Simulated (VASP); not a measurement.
Write the native input for VASP 6.6.1 that does the following.

* Task: single point
* Functional: PBE
* Dispersion: D3(BJ)
* Potentials or basis: VASP PAW PBE potentials, release 64 (Ge_d, Sn_d, H)
* Cutoff: 520 eV
* k mesh: 9 × 9 × 1
* Occupations: gaussian, width 0.02 eV
* Spin: no spin polarisation
* Dipole correction: yes
* Further INCAR settings: ALGO = Fast; EDIFF = 1e-07; NBANDS = 23

The structure of SnGeH2 lies in POSCAR:

```
SnGeH2
1.0
    4.3639852013      0.0000000000      0.0000000000
   -2.1819926007      3.7793220461      0.0000000000
    0.0000000000      0.0000000000     32.0000000000
Ge Sn H
1 1 2
Direct
    0.3333333333      0.6666666667      0.5122478356
    0.6666666667      0.3333333333      0.4876257302
    0.3333333333      0.6666666667      0.5607472439
    0.6666666667      0.3333333333      0.4334416904
```

The cell was built by a generator and needn't be a form met in nature.

These files were run (other wordings do the same):

INCAR

```
PREC = Accurate
ENCUT = 520
EDIFF = 1E-7
ISMEAR = 0
SIGMA = 0.02
LREAL = F
LASPH = T
NELM = 100
ALGO = Fast
ISIF = 2
LWAVE = F
LCHARG = F
LDIPOL = T
IDIPOL = 3
DIPOL = 0.5 0.5 0.499
GGA = PE
IVDW = 12
NBANDS = 23
```

KPOINTS

```
Automatic mesh
0
Gamma
  9 9 1
```

Potentials or basis: VASP PAW PBE potentials, release 64 (Ge_d, Sn_d, H).

Run with:

```bash
$ cat potpaw_PBE.64/Ge_d/POTCAR potpaw_PBE.64/Sn_d/POTCAR potpaw_PBE.64/H/POTCAR > POTCAR
$ mpirun -np 1 vasp_std > vasp.out
```

Results of the run:

```
Largest force              : 0.019 eV/Å
Band gap on the k mesh     : 0.71 eV, direct
Dispersion energy per atom : -0.084 eV
```

Caveat: spin-orbit coupling is left out, which moves the levels of the heavy elements.

It took 2.5 min on 1 thread of Intel(R) Xeon(R) 6975P-C (Granite Rapids) (shared host), peak memory 0.66 GiB.
